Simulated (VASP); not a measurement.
Level of theory: PBEsol GGA, VASP's PBE PAW potentials (set 64) (plane waves; VASP 6.6.1).

Gaps are without spin-orbit coupling.

| Property | Value |
|---|---|
| volume per atom | 22.17 Å³/atom |
| band gap (over mesh and band path) | 1.07 eV |
| smallest direct gap (over mesh and band path) | 1.31 eV |

Question: Which relaxed crystal gives these values?
A. AlGaP2, P-4m2 (115)
B. GeS2, P4_2/nmc (137)
C. ZnCdSeS, P3m1 (156)
D. BaTiO3, R3m (160)

Answer: B, GeS2, P4_2/nmc (137)
